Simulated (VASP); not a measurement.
Output of a VASP run:

### OSZICAR
```
       N       E                     dE             d eps       ncg     rms          rms(c)
DAV:   1     0.118201964597E+03    0.11820E+03   -0.86817E+03  1456   0.124E+03
DAV:   2     0.397182724672E+01   -0.11423E+03   -0.10784E+03  1656   0.284E+02
DAV:   3    -0.121876581715E+01   -0.51906E+01   -0.51605E+01  1741   0.619E+01
DAV:   4    -0.126024374628E+01   -0.41478E-01   -0.41465E-01  1621   0.577E+00
DAV:   5    -0.126085957610E+01   -0.61583E-03   -0.61582E-03  1736   0.704E-01    0.886E+00
DAV:   6    -0.832361867800E+00    0.42850E+00   -0.93988E-01  2169   0.149E+01    0.689E+00
DAV:   7    -0.828363517398E+00    0.39984E-02   -0.15682E-01  1481   0.330E+00    0.341E+00
DAV:   8    -0.825953024350E+00    0.24105E-02   -0.17153E-02  1601   0.190E+00    0.259E-01
DAV:   9    -0.825502836204E+00    0.45019E-03   -0.25055E-03  1666   0.821E-01    0.766E-02
DAV:  10    -0.825530144239E+00   -0.27308E-04   -0.21701E-04  1541   0.159E-01    0.664E-02
DAV:  11    -0.825533073602E+00   -0.29294E-05   -0.12560E-05  1696   0.314E-02    0.619E-02
DAV:  12    -0.825540251504E+00   -0.71779E-05   -0.10379E-05  1546   0.307E-02    0.152E-02
DAV:  13    -0.825540170175E+00    0.81329E-07   -0.30405E-06  1551   0.198E-02    0.587E-03
DAV:  14    -0.825540103193E+00    0.66982E-07   -0.96945E-08  1048   0.485E-03
   1 F= -.82554010E+00 E0= -.82558568E+00  d E =0.136728E-03
```

OUTCAR:
```
------------------------ aborting loop because EDIFF is reached ----------------------------------------
  FORCE on cell =-STRESS in cart. coord.  units (eV):
  Direction    XX          YY          ZZ          XY          YZ          ZX
  --------------------------------------------------------------------------------------
  Total       -0.5147651     -0.5147651     -0.5147651      0.0000000     -0.0000000      0.0000000
  in kB      -15.1637360    -15.1637360    -15.1637360      0.0000000     -0.0000000      0.0000000
  external PRESSURE =     -15.1637360 kB  Pullay stress =       0.0000000 kB
  volume of cell :       54.39
      direct lattice vectors                 reciprocal lattice vectors
     0.000000000  3.007192056  3.007192056    -0.166268064  0.166268064  0.166268064
     3.007192056  0.000000000  3.007192056     0.166268064 -0.166268064  0.166268064
     3.007192056  3.007192056  0.000000000     0.166268064  0.166268064 -0.166268064
  FREE ENERGIE OF THE ION-ELECTRON SYSTEM (eV)
  ---------------------------------------------------
  free  energy   TOTEN  =        -0.8255401032 eV

  energy  without entropy=       -0.8256768310  energy(sigma->0) =       -0.82558568
```
(Selected blocks of OUTCAR.)

### POSCAR
```
HgS
1
    0.0000000000     3.0071920557     3.0071920557
    3.0071920557     0.0000000000     3.0071920557
    3.0071920557     3.0071920557     0.0000000000
Hg S
1 1
Direct
  0.0000000000   0.0000000000   0.0000000000
  0.2500000000   0.2500000000   0.2500000000
```

Task: Write an INCAR and KPOINTS that could have produced this output.

Result: This is not unique; one that fits is the input of the run itself, rev-vdW-DF2, plane waves, VASP's PBE PAW potentials (set 64).

INCAR:
```
AGGAC  =  0.0
LASPH  =  .True.   ! aspherical one-centre terms
PARAM2  =  0.7114
LMAXMIX  =  6
ENCUT  =  520   ! plane-wave cut-off (eV)
LREAL  =  .False.
GGA  =  MK
LWAVE  =  .False.
ALGO  =  Normal
PREC  =  Accurate
ISIF  =  2   ! forces and stress, cell fixed
ISMEAR  =  1
LUSE_VDW  =  .True.
SIGMA  =  0.1
EDIFF  =  1E-7   ! SCF stop (eV)
LCHARG  =  .False.
NELM  =  100   ! most electronic steps
SYSTEM  =  HgS
PARAM1  =  0.1234568
ZAB_VDW  =  -1.8867
```

**KPOINTS**
```
Automatic mesh
0
Gamma
  11 11 11
```

POTCAR, in this order: Hg S (PBE.64 set). Program: vasp_std.

The compound is HgS in the zinc blende structure, metacinnabar; cinnabar is the stable form. This cell is one point of a volume scan, at 1.03 of the reference volume.
